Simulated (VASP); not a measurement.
```
TiS2
1.0
    1.73910    -3.01221     0.00000
    1.73910     3.01221     0.00000
    0.00000     0.00000     5.81400
Ti S
1 2
Direct
  0.00000   0.00000   0.00000
  0.33333   0.66667   0.25000
  0.66667   0.33333   0.75000
```

Level of theory: PBE GGA, VASP's PBE PAW potentials (set 64) (plane waves; VASP 6.6.1). Numerical set-up: 400 eV cut-off, 9×9×5 Γ-centred mesh, first-order Methfessel-Paxton smearing of 0.020 eV, potentials Ti_sv S.

**Question.** Give the stress tensor in GPa (positive for a compressed cell).

**Answer.** 
```
-5.15   0.00   0.00
 0.00  -5.15   0.00
 0.00   0.00  -4.24
```
The pressure is its mean diagonal, -4.85 GPa.

The compound is TiS2 in the 1T layered structure. The cell was not relaxed at this level. The run is one of a series of settings (SIGMA = 0.02 against the base run), some of them coarse on purpose.
